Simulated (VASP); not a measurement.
# AlNi3: magnetic anisotropy, part 3 of 3

Wanted: the direction that the moments computed here prefer; whether the crystal orders in nature is another question. The start is a computed cell from the Materials Project.

VASP 6.6.1, plane waves and PAW; the level of theory is named at each step.

Still holding for the runs below: The magnetic state follows from one typed start and may not be the lowest. The k-mesh is coarse for a metal. A U on the itinerant d states of such a compound is hard to justify; it moves the bands at the Fermi level.

So far, largest orbital moment (μB): step 3 (spin-orbit coupling, axis 0×0×1) 0.03.

## 4. Spin-orbit coupling, axis 1×0×0

Level of this step: PBE, DFT+U (Ni d 3 eV), spin-orbit coupling, spin-polarised from a ferromagnetic start; plane waves and PAW (Ni, Al) (VASP).

The input, INCAR:

```
SYSTEM = AlNi3
PREC = Accurate
ENCUT = 350
EDIFF = 1E-07
NELM = 150
ISMEAR = 0
SIGMA = 0.1
LREAL = .FALSE.
ALGO = Normal
GGA = PE
LNONCOLLINEAR = .TRUE.
MAGMOM = 0 0 0.322 0 0 0.322 0 0 0.322 0 0 -0.019
NBANDS = 56
GGA_COMPAT = .FALSE.
LASPH = .TRUE.
LSORBIT = .TRUE.
LORBMOM = .TRUE.
ISYM = -1
LDAU = .TRUE.
LDAUTYPE = 2
LDAUL = 2 -1
LDAUU = 3 0
LDAUJ = 0 0
LDAUPRINT = 1
LMAXMIX = 4
LORBIT = 11
LWAVE = .FALSE.
LCHARG = .FALSE.
KPAR = 2
AMIX = 0.2
BMIX = 1E-04
AMIX_MAG = 0.8
BMIX_MAG = 1E-04
SAXIS = 1 0 0
ICHARG = 1
ISIF = 0
```

The input, POSCAR:

```
AlNi3
1.0
    3.5230547267      0.0000000000      0.0000000000
    0.0000000000      3.5230547267      0.0000000000
    0.0000000000      0.0000000000      3.5230547267
Ni Al
3 1
Direct
    0.5000000000      0.5000000000      0.0000000000
    0.5000000000      0.0000000000      0.5000000000
    0.0000000000      0.5000000000      0.5000000000
    0.0000000000      0.0000000000      0.0000000000
```

The input, KPOINTS:

```
Automatic mesh
0
Gamma
6 6 6
0 0 0
```

The projector-augmented-wave data sets are Ni and Al (PBE family, release 64).

Started as:

```bash
$ mpirun -np 2 vasp_ncl
```

The log of the run:

```text
[... set-up lines as in an earlier step ...]
 entering main loop
       N       E                     dE             d eps       ncg     rms          rms(c)
DAV:   1     0.206870328676E+03    0.20687E+03   -0.10324E+04 24352   0.120E+03
DAV:   2     0.462672582851E+01   -0.20224E+03   -0.18631E+03 24216   0.279E+02
DAV:   3    -0.157515128151E+02   -0.20378E+02   -0.18730E+02 26648   0.104E+02
DAV:   4    -0.162528695371E+02   -0.50136E+00   -0.50022E+00 27336   0.183E+01
DAV:   5    -0.162674877583E+02   -0.14618E-01   -0.14616E-01 32048   0.229E+00    0.270E-01
DAV:   6    -0.162700462970E+02   -0.25585E-02   -0.34006E-03 40248   0.749E-01    0.867E-02
DAV:   7    -0.162704951667E+02   -0.44887E-03   -0.97941E-04 32000   0.347E-01    0.379E-02
DAV:   8    -0.162706072350E+02   -0.11207E-03   -0.18486E-03 25864   0.306E-01    0.390E-02
DAV:   9    -0.162706057136E+02    0.15214E-05   -0.13863E-03 25056   0.250E-01    0.278E-02
DAV:  10    -0.162706457456E+02   -0.40032E-04   -0.17580E-03 24832   0.267E-01    0.269E-02
DAV:  11    -0.162706198519E+02    0.25894E-04   -0.13130E-03 24840   0.226E-01    0.203E-02
DAV:  12    -0.162705803869E+02    0.39465E-04   -0.58219E-04 24696   0.154E-01    0.116E-02
DAV:  13    -0.162705879701E+02   -0.75832E-05   -0.30677E-04 24704   0.110E-01    0.114E-02
DAV:  14    -0.162705973941E+02   -0.94240E-05   -0.39400E-04 24608   0.125E-01    0.110E-02
DAV:  15    -0.162705935549E+02    0.38392E-05   -0.34133E-04 24448   0.117E-01    0.931E-03
DAV:  16    -0.162705844465E+02    0.91084E-05   -0.19331E-04 24488   0.854E-02    0.572E-03
DAV:  17    -0.162705834908E+02    0.95572E-06   -0.84197E-05 24528   0.566E-02    0.462E-03
DAV:  18    -0.162705815789E+02    0.19119E-05   -0.41213E-05 24552   0.404E-02    0.279E-03
DAV:  19    -0.162705835772E+02   -0.19983E-05   -0.31801E-05 24488   0.364E-02    0.370E-03
DAV:  20    -0.162705833122E+02    0.26492E-06   -0.27896E-05 24360   0.337E-02    0.270E-03
DAV:  21    -0.162705839236E+02   -0.61134E-06   -0.23471E-05 24352   0.307E-02    0.274E-03
DAV:  22    -0.162705844911E+02   -0.56753E-06   -0.21118E-05 24352   0.296E-02    0.244E-03
DAV:  23    -0.162705849843E+02   -0.49318E-06   -0.23937E-05 24272   0.314E-02    0.262E-03
DAV:  24    -0.162705843502E+02    0.63406E-06   -0.15857E-05 24312   0.245E-02    0.190E-03
DAV:  25    -0.162705843683E+02   -0.18055E-07   -0.12197E-05 24256   0.223E-02    0.165E-03
DAV:  26    -0.162705841637E+02    0.20456E-06   -0.71185E-06 24280   0.174E-02    0.115E-03
DAV:  27    -0.162705841174E+02    0.46343E-07   -0.41022E-06 24304   0.130E-02    0.923E-04
DAV:  28    -0.162705840749E+02    0.42502E-07   -0.23414E-06 24416   0.962E-03    0.716E-04
DAV:  29    -0.162705840543E+02    0.20593E-07   -0.14299E-06 24456   0.743E-03    0.586E-04
DAV:  30    -0.162705840808E+02   -0.26536E-07   -0.13448E-06 24448   0.724E-03    0.624E-04
DAV:  31    -0.162705840979E+02   -0.17052E-07   -0.11082E-06 24368   0.658E-03    0.550E-04
DAV:  32    -0.162705840911E+02    0.68167E-08   -0.79123E-07 24336   0.562E-03
   1 F= -.16270584E+02 E0= -.16265640E+02  d E =-.988888E-02  mag=    -0.0000    -0.0000     0.8371
```

It took 9.6 min on 2 MPI ranks of Intel Xeon Platinum 8259CL at 2.50GHz (Skylake/Cascade Lake), shared host; peak memory 1 GiB.

From OUTCAR (step 4):

```text
 Found    216 irreducible k-points:

   NELECT =      33.0000    total number of electrons

atom =   1  type =  1  l = 2

 onsite density matrix

spin component  1

  0.8909 -0.0000 -0.0000  0.0000 -0.0000     -0.0000  0.0000 -0.0000 -0.0017 -0.0000
 -0.0000  0.8796 -0.0000  0.0000  0.0000     -0.0000 -0.0000 -0.0036 -0.0000 -0.0033
 -0.0000 -0.0000  0.9156  0.0000  0.0001      0.0000  0.0036 -0.0000 -0.0000 -0.0000
  0.0000  0.0000  0.0000  0.8796 -0.0000      0.0017  0.0000  0.0000 -0.0000 -0.0000
 -0.0000  0.0000  0.0001 -0.0000  0.8816      0.0000  0.0033  0.0000  0.0000  0.0000

spin component  2

 -0.0000  0.0018  0.0000  0.0000 -0.0000      0.0000  0.0000 -0.0001  0.0000 -0.0041
 -0.0036 -0.0000  0.0000  0.0000 -0.0000      0.0000  0.0000 -0.0000 -0.0035 -0.0000
 -0.0000 -0.0000  0.0000 -0.0037  0.0000     -0.0001 -0.0000 -0.0000  0.0000  0.0000
  0.0000  0.0000  0.0088 -0.0000 -0.0055      0.0000  0.0036  0.0000  0.0000 -0.0000
 -0.0000  0.0000  0.0000  0.0034 -0.0000      0.0048 -0.0000  0.0000 -0.0000  0.0000

spin component  3

 -0.0000 -0.0036 -0.0000  0.0000 -0.0000     -0.0000 -0.0000  0.0001 -0.0000 -0.0048
  0.0018 -0.0000 -0.0000  0.0000  0.0000     -0.0000 -0.0000  0.0000 -0.0036  0.0000
  0.0000  0.0000  0.0000  0.0088  0.0000      0.0001  0.0000  0.0000 -0.0000 -0.0000
  0.0000  0.0000 -0.0037 -0.0000  0.0034     -0.0000  0.0035 -0.0000 -0.0000  0.0000
 -0.0000 -0.0000  0.0000 -0.0055 -0.0000      0.0041  0.0000 -0.0000  0.0000 -0.0000

spin component  4

  0.8904  0.0000  0.0000 -0.0000  0.0000     -0.0000  0.0000 -0.0000  0.0036 -0.0000
  0.0000  0.7188  0.0000 -0.0000 -0.0000     -0.0000  0.0000  0.0104 -0.0000  0.0042
  0.0000  0.0000  0.9168 -0.0000 -0.0000      0.0000 -0.0104 -0.0000 -0.0000 -0.0000
 -0.0000 -0.0000 -0.0000  0.7194  0.0000     -0.0036  0.0000  0.0000  0.0000  0.0000
  0.0000 -0.0000 -0.0000  0.0000  0.8477      0.0000 -0.0042  0.0000 -0.0000  0.0000

 occupancies and eigenvectors

  o =  0.7180  v = -0.0202 -0.0000  0.0002  0.0000 -0.0002  0.0000 -0.9977 -0.0000 -0.0054 -0.0001      0.0000  0.0001  0.0000 -0.0214 -0.0000 -0.0001 -0.0003  0.0518 -0.0008  0.0322
  o =  0.7186  v =  0.0001 -0.0032  0.0440 -0.0000 -0.0336  0.0029  0.0055 -0.0000 -0.9878  0.0000      0.0000  0.0219  0.0063  0.0001 -0.0048 -0.0204 -0.0000 -0.0003 -0.1420 -0.0002
  o =  0.8470  v =  0.1062  0.0000  0.0000  0.0000  0.0000  0.0000  0.0313 -0.0000 -0.0000 -0.0000      0.0000 -0.0000 -0.0000 -0.0963  0.0000 -0.0000 -0.0001 -0.0096  0.0000  0.9891
  o =  0.8771  v =  0.0000 -0.2521  0.0741  0.0001  0.5791 -0.0292 -0.0000  0.0000 -0.0311 -0.0000      0.0000 -0.7395 -0.0253  0.0002 -0.1967 -0.0862  0.0000  0.0000  0.0106  0.0000
  o =  0.8793  v = -0.1691 -0.0000  0.0000  0.0001  0.0002 -0.0000  0.0166  0.0000 -0.0000  0.0000      0.0000 -0.0001 -0.0000 -0.9773 -0.0000 -0.0001  0.0000 -0.0998  0.0000 -0.0785
  o =  0.8818  v = -0.0000 -0.2445  0.0557 -0.0000 -0.6191  0.1858 -0.0000 -0.0000  0.0036  0.0000      0.0000 -0.5255 -0.0259 -0.0001  0.2872  0.4001  0.0000 -0.0000 -0.0017 -0.0000
  o =  0.8918  v = -0.9797 -0.0000 -0.0000 -0.0000 -0.0000 -0.0000  0.0212 -0.0000  0.0000 -0.0000      0.0000 -0.0000 -0.0000  0.1583  0.0000 -0.0001 -0.0000  0.0182 -0.0000  0.1201
  o =  0.8928  v =  0.0001 -0.0604  0.0246 -0.0000 -0.3815 -0.2605 -0.0000  0.0000  0.0273  0.0000      0.0000 -0.1978 -0.0075 -0.0000  0.1164 -0.8537  0.0000  0.0000 -0.0083 -0.0000
  o =  0.9164  v =  0.0000  0.0073 -0.9912  0.0000 -0.0059  0.0003 -0.0000  0.0000 -0.0461  0.0000      0.0000 -0.1015 -0.0712 -0.0000 -0.0004 -0.0039  0.0000  0.0000 -0.0033  0.0000
  o =  0.9177  v = -0.0031  0.0000 -0.0000 -0.0000  0.0000 -0.0000 -0.0536  0.0004 -0.0000  0.0000      0.0000 -0.0000 -0.0000  0.1009  0.0000 -0.0000 -0.0000 -0.9934 -0.0000  0.0023

atom =   2  type =  1  l = 2

 onsite density matrix

spin component  1

  0.8796  0.0000 -0.0000 -0.0000  0.0000     -0.0000  0.0000 -0.0000 -0.0017 -0.0000
  0.0000  0.8796  0.0000 -0.0000 -0.0000     -0.0000 -0.0000 -0.0047 -0.0000 -0.0014
 -0.0000  0.0000  0.8902 -0.0000  0.0148      0.0000  0.0047  0.0000 -0.0000  0.0000
 -0.0000 -0.0000 -0.0000  0.8909 -0.0000      0.0017  0.0000  0.0000 -0.0000 -0.0000
  0.0000 -0.0000  0.0148 -0.0000  0.9070      0.0000  0.0014 -0.0000  0.0000  0.0000

spin component  2

 -0.0000  0.0036 -0.0000  0.0000  0.0000      0.0000 -0.0000  0.0004 -0.0000 -0.0104
 -0.0035 -0.0000 -0.0000 -0.0000  0.0000     -0.0000  0.0000 -0.0000 -0.0036 -0.0000
 -0.0000 -0.0000 -0.0000 -0.0041  0.0000     -0.0011 -0.0000  0.0000 -0.0000  0.0000
  0.0000 -0.0000  0.0036  0.0000 -0.0020     -0.0000  0.0018 -0.0000  0.0000  0.0000
  0.0000  0.0000  0.0000  0.0025 -0.0000      0.0049 -0.0000 -0.0000  0.0000 -0.0000

spin component  3

 -0.0000 -0.0035 -0.0000  0.0000  0.0000     -0.0000  0.0000  0.0011  0.0000 -0.0049
  0.0036 -0.0000 -0.0000 -0.0000  0.0000      0.0000 -0.0000  0.0000 -0.0018  0.0000
 -0.0000 -0.0000 -0.0000  0.0036  0.0000     -0.0004  0.0000 -0.0000  0.0000  0.0000
  0.0000 -0.0000 -0.0041  0.0000  0.0025      0.0000  0.0036  0.0000 -0.0000 -0.0000
  0.0000  0.0000  0.0000 -0.0020 -0.0000      0.0104  0.0000 -0.0000 -0.0000  0.0000

spin component  4

  0.7194 -0.0000  0.0000  0.0000 -0.0000      0.0000  0.0000 -0.0000  0.0036 -0.0000
[...]
o =  0.8804  v = -0.0033  0.0289  0.8054 -0.0000  0.4650 -0.0019  0.0002 -0.0000  0.0240 -0.0000      0.0000 -0.3568  0.0652  0.0040  0.0376  0.0240 -0.0000  0.0003  0.0019 -0.0007
  o =  0.8806  v = -0.7001 -0.0002 -0.0042  0.0002 -0.0024  0.0000 -0.0002  0.0000 -0.0001 -0.0000      0.0000  0.0019 -0.0003  0.6992 -0.0002 -0.0001 -0.0001  0.0725 -0.0000 -0.1254
  o =  0.8919  v = -0.1579 -0.0000  0.0000  0.0000  0.0000  0.0000  0.9635 -0.0000  0.0000  0.0000      0.0000  0.0002 -0.0000 -0.1578 -0.0000  0.0000  0.0001  0.1280  0.0000  0.0739
  o =  0.8926  v =  0.0001 -0.0736  0.3078 -0.0000  0.1777 -0.0023 -0.0001 -0.0000  0.0295 -0.0000      0.0000  0.9304  0.0244  0.0000  0.0141  0.0295 -0.0000 -0.0000  0.0023 -0.0000
  o =  0.9162  v = -0.0000  0.0000  0.0364 -0.0000 -0.0630  0.0448  0.0000  0.0000  0.0033 -0.0000      0.0000 -0.0000  0.4976 -0.0000 -0.8620 -0.0033  0.0000 -0.0000  0.0448  0.0000
  o =  0.9179  v = -0.1024 -0.0000 -0.0000  0.0000  0.0000  0.0000  0.0000 -0.0000 -0.0000  0.0000      0.0000 -0.0000 -0.0000  0.1024  0.0000  0.0000 -0.0000 -0.4947 -0.0000  0.8569

 E-fermi :   9.6421

 k-point     1 :       0.0000    0.0000    0.0000
  band No.  band energies     occupation
    ...
     25       8.9799      1.00000
     26       9.0432      1.00000
     27       9.0729      1.00000
     28       9.1078      1.00000
     29       9.4084      0.99952
     30      10.1262      0.00000
     31      10.1714      0.00000
     32      10.2116      0.00000
     33      10.7099      0.00000
     34      10.7171      0.00000
    ...

 k-point     2 :       0.1667    0.0000    0.0000
  band No.  band energies     occupation
    ...
     29       9.2783      1.00000
     30       9.4300      0.99865
     31       9.5444      0.91640
     32       9.5527      0.89702
     33       9.5821      0.80205
     34      10.1702      0.00000
     35      11.6578      0.00000
     36      11.6784      0.00000
     37      11.7668      0.00000
     38      11.7754      0.00000
    ...

 k-point     3 :       0.3333    0.0000    0.0000
  band No.  band energies     occupation
    ...
     29       8.6784      1.00000
     30       8.8685      1.00000
     31       8.9742      1.00000
     32       8.9840      1.00000
     33       9.0768      1.00000
     34      10.1697      0.00000
     35      13.3255      0.00000
     36      13.3535      0.00000
     37      13.4410      0.00000
     38      13.4628      0.00000
    ...

 k-point     4 :       0.5000    0.0000    0.0000
  band No.  band energies     occupation
    ...
     29       8.5658      1.00000
     30       8.5976      1.00000
     31       8.7412      1.00000
     32       8.8954      1.00000
     33       9.0746      1.00000
     34      10.1698      0.00000
     35      15.2943      0.00000
     36      15.3209      0.00000
     37      15.3855      0.00000
     38      15.4023      0.00000
    ...

 POSITION                                       TOTAL-FORCE (eV/Angst)
 -----------------------------------------------------------------------------------
      1.76153      1.76153      0.00000         0.000019     -0.000069     -0.000013
      1.76153      0.00000      1.76153        -0.000042     -0.000008     -0.000147
      0.00000      1.76153      1.76153         0.000006      0.000059      0.000091
      0.00000      0.00000      0.00000         0.000017      0.000018      0.000069
 -----------------------------------------------------------------------------------
    total drift:                               -0.000069     -0.000069     -0.000283

  FREE ENERGIE OF THE ION-ELECTRON SYSTEM (eV)
  ---------------------------------------------------
  free  energy   TOTEN  =       -16.2705840911 eV

  energy  without entropy=      -16.2606952156  energy(sigma->0) =      -16.26563965

 orbital moment (x)

 # of ion     p       d       tot
 ----------------------------------------
  1         0.001   0.029   0.030
  2         0.001   0.029   0.030
  3         0.000   0.026   0.026
  4         0.000   0.000   0.000
 ----------------------------------------
            0.002   0.085   0.086

 orbital moment (y)

 # of ion     p       d       tot
 ----------------------------------------
  1         0.000  -0.000  -0.000
  2         0.000  -0.000  -0.000
  3        -0.000  -0.000  -0.000
  4         0.000   0.000   0.000
 ----------------------------------------
            0.000  -0.000  -0.000

 orbital moment (z)

 # of ion     p       d       tot
 ----------------------------------------
  1         0.000   0.000   0.000
  2         0.000   0.000   0.000
  3         0.000   0.000   0.000
  4        -0.000   0.000  -0.000
 ----------------------------------------
            0.000   0.000   0.000

 Spin-Orbit-Coupling matrix elements
 Ion:    1  E_soc:     -0.0161075
 Ion:    2  E_soc:     -0.0161072
 Ion:    3  E_soc:     -0.0166215
 Ion:    4  E_soc:     -0.0002270

 total charge
# of ion       s       p       d       tot
------------------------------------------
    1        0.495   0.515   8.511   9.521
    2        0.495   0.515   8.511   9.521
    3        0.495   0.515   8.510   9.520
    4        0.417   0.390   0.000   0.807
--------------------------------------------------
tot          1.902   1.935  25.532  29.368

 magnetization (x)
# of ion       s       p       d       tot
------------------------------------------
    1       -0.000  -0.000  -0.000  -0.000
    2       -0.000  -0.000  -0.000  -0.000
    3        0.000   0.000  -0.000  -0.000
    4        0.000   0.000   0.000   0.000
--------------------------------------------------
tot         -0.000  -0.000  -0.000  -0.000

 magnetization (y)
# of ion       s       p       d       tot
------------------------------------------
    1       -0.000  -0.000  -0.000  -0.000
    2        0.000   0.000  -0.000  -0.000
    3       -0.000  -0.000  -0.000  -0.000
    4        0.000   0.000   0.000   0.000
--------------------------------------------------
tot         -0.000  -0.000  -0.000  -0.000

 magnetization (z)
# of ion       s       p       d       tot
------------------------------------------
    1       -0.009  -0.027   0.355   0.319
    2       -0.009  -0.027   0.355   0.319
    3       -0.009  -0.027   0.356   0.319
    4       -0.003  -0.015   0.000  -0.019
--------------------------------------------------
tot         -0.031  -0.096   1.066   0.939

[... 6 parts as in an earlier step ...]

[... 3 further parts left out ...]
```

Numbers from this step:

```yaml
electronic_cycles: 32
```

Orbital moment by atom:

| atom | x (μB) | y (μB) | z (μB) | size |
| --- | --- | --- | --- | --- |
| Ni1 | 0.0300 | 0.0000 | 0.0000 | 0.0300 |
| Ni2 | 0.0300 | 0.0000 | 0.0000 | 0.0300 |
| Ni3 | 0.0260 | 0.0000 | 0.0000 | 0.0260 |
| Al4 | 0.0000 | 0.0000 | 0.0000 | 0.0000 |

On-site spin-orbit energy by atom:

| atom | on-site spin-orbit energy (eV) |
| --- | --- |
| Ni1 | -0.0161 |
| Ni2 | -0.0161 |
| Ni3 | -0.0166 |
| Al4 | -0.0002 |

Spin moments are printed in the frame of SAXIS, so no table in Cartesian axes is made from them.

Energy at zero smearing: -16.26564 eV.

## 5. Spin-orbit coupling, axis 1×1×0

Changes to INCAR since step 4:

```diff
@@ -33,3 +33,3 @@
 BMIX_MAG = 1E-04
-SAXIS = 1 0 0
+SAXIS = 1 1 0
 ICHARG = 1
```

POSCAR is that of step 4.

KPOINTS is that of step 4.

Started as:

```bash
$ mpirun -np 2 vasp_ncl
```

The log of the run:

```text
[... set-up lines as in an earlier step ...]
 entering main loop
       N       E                     dE             d eps       ncg     rms          rms(c)
DAV:   1     0.206856965817E+03    0.20686E+03   -0.10324E+04 24352   0.120E+03
DAV:   2     0.462372725446E+01   -0.20223E+03   -0.18629E+03 24216   0.279E+02
DAV:   3    -0.157516886332E+02   -0.20375E+02   -0.18730E+02 26600   0.104E+02
DAV:   4    -0.162528720468E+02   -0.50118E+00   -0.50005E+00 27336   0.183E+01
[...]
DAV:  27    -0.162705821457E+02   -0.26830E-07   -0.23261E-06 24584   0.996E-03    0.804E-04
DAV:  28    -0.162705821329E+02    0.12842E-07   -0.19408E-06 24456   0.920E-03    0.703E-04
DAV:  29    -0.162705821015E+02    0.31409E-07   -0.99279E-07 24368   0.643E-03
   1 F= -.16270582E+02 E0= -.16265637E+02  d E =-.989036E-02  mag=    -0.0000    -0.0000     0.8371
```

Wall time 11 min (2 MPI ranks); peak memory 0.99 GiB.

From OUTCAR (step 5):

```text
 POSITION                                       TOTAL-FORCE (eV/Angst)
 -----------------------------------------------------------------------------------
      1.76153      1.76153      0.00000         0.000001      0.000001      0.000034
      1.76153      0.00000      1.76153        -0.000002     -0.000001     -0.000081
      0.00000      1.76153      1.76153         0.000002      0.000000      0.000041
      0.00000      0.00000      0.00000        -0.000000     -0.000000      0.000006
 -----------------------------------------------------------------------------------
    total drift:                                0.000003     -0.000001     -0.000031

  FREE ENERGIE OF THE ION-ELECTRON SYSTEM (eV)
  ---------------------------------------------------
  free  energy   TOTEN  =       -16.2705821015 eV

  energy  without entropy=      -16.2606917446  energy(sigma->0) =      -16.26563692

 magnetization (y)
# of ion       s       p       d       tot
------------------------------------------
    1       -0.000  -0.000  -0.000  -0.000
    2       -0.000   0.000   0.000   0.000
    3        0.000  -0.000  -0.000  -0.000
    4        0.000   0.000   0.000   0.000
--------------------------------------------------
tot         -0.000  -0.000  -0.000  -0.000

 magnetization (z)
# of ion       s       p       d       tot
------------------------------------------
    1       -0.009  -0.027   0.355   0.319
    2       -0.009  -0.027   0.355   0.319
    3       -0.009  -0.027   0.355   0.319
    4       -0.003  -0.015   0.000  -0.019
--------------------------------------------------
tot         -0.031  -0.096   1.066   0.939

[... 3 parts as in an earlier step ...]

[... 1 further part left out ...]
[key lines of the parts left out:]
E-fermi :   9.6421
```

Orbital moment by atom:

| atom | x (μB) | y (μB) | z (μB) | size |
| --- | --- | --- | --- | --- |
| Ni1 | 0.0210 | 0.0210 | 0.0000 | 0.0297 |
| Ni2 | 0.0210 | 0.0190 | 0.0000 | 0.0283 |
| Ni3 | 0.0190 | 0.0210 | 0.0000 | 0.0283 |
| Al4 | 0.0000 | 0.0000 | 0.0000 | 0.0000 |

Spin moments are printed in the frame of SAXIS, so no table in Cartesian axes is made from them.

Energy at zero smearing: -16.26564 eV.

## 6. Summary

This step: magnetic anisotropy, PBE with spin-orbit coupling, DFT+U (Ni d 3 eV); plane waves and PAW (VASP 6.6.1).

Derived from the runs above.

This step gave:

```yaml
anisotropy_energy: 9.10e-4 meV/magnetic atom
anisotropy_density: 0.01000 MJ/m³
```

Anisotropy, by row:

| axis (Cartesian) | energy above the easiest (meV/magnetic atom) | orbital moment of the cell (μB) | sum of on-site spin-orbit energies (eV) |
| --- | --- | --- | --- |
| 0 0 1 | 0 | 0.086 | -0.04906 |
| 1 0 0 | 0 | 0.086 | -0.04906 |
| 1 1 0 | 9.00e-4 | 0.08627 | -0.04906 |

## 7. Results

```yaml
anisotropy_energy: 9.1e-4 meV/magnetic atom
anisotropy_density: 0.0100 MJ/m³
```

**Reading.** The directions run span 0.001 meV a magnetic atom. By the crystal's symmetry (0 0 1) and (1 0 0) are equal, so their small difference is numerical noise. The other directions run lie 0.001 meV or more above them, which is not resolved either. In a metal this k mesh leaves noise of 0.1 meV or more, so only larger differences count. Spin moments are printed in the frame of SAXIS, whose z axis is the direction run. U on a cell of metallic elements alone is a test of sensitivity more than a model of the material.

[Lines on the potential files, build, host, timing and source positions are cut from VASP's logs without a mark.]

[Logs are printed without paths, hosts, clocks, repeated set-up lines and the standing remarks that a program may print on its own settings, such as how far it seeks lower states.]

[Hosts, paths, dates, database ids (printed as entryN), source tags and the programs' standing remarks are cut or masked in the printed files.]

[Runs that stopped without an error message from VASP are left out.]

[In band tables of VASP the shares of atoms and orbitals are scaled to a sum of 1 inside the atoms' spheres.]
